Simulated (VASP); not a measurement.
Input:

```yaml
crystal:
  lattice:
    - [2.07269, -3.59001, 0.00000]
    - [2.07269, 3.59001, 0.00000]
    - [0.00000, 0.00000, 5.77782]
  atoms:
    - { symbol: Mn, position: [0.00000, 0.00000, 0.50000], spin: 3.8 }
    - { symbol: Mn, position: [0.00000, 0.00000, 0.00000], spin: 3.8 }
    - { symbol: Sb, position: [0.33333, 0.66667, 0.25000], spin: -0.2 }
    - { symbol: Sb, position: [0.66667, 0.33333, 0.75000], spin: -0.2 }
```

Method: r2SCAN meta-GGA, VASP's PBE PAW potentials (set 64) (plane waves; VASP). Settings: 520 eV cut-off, 8×8×5 Γ-centred mesh, first-order Methfessel-Paxton smearing of 0.10 eV, potentials Mn_pv Sb.

Unless said otherwise, spin-orbit coupling is left out, though it shifts the bands of the heavy elements here.

**Question.** Estimate the cell moment, energy per atom (σ→0), band gap (on the k-mesh) with the smallest direct gap where there is one.

**Answer.** 
* **band gap (on the k-mesh)**: none (metal, semimetal or under 0.01 eV)
* **cell moment**: 7.33 μB
* **energy per atom (σ→0)**: -20.498 eV/atom

**Question.** Give the moment on each site (PAW-sphere projection).

**Answer.** 
```csv
site,moment (μB)
Mn1,3.81
Mn2,3.81
Sb3,-0.18
Sb4,-0.18
```

The compound is MnSb in the NiAs type structure. It was relaxed first. The start is the result of an earlier pass.
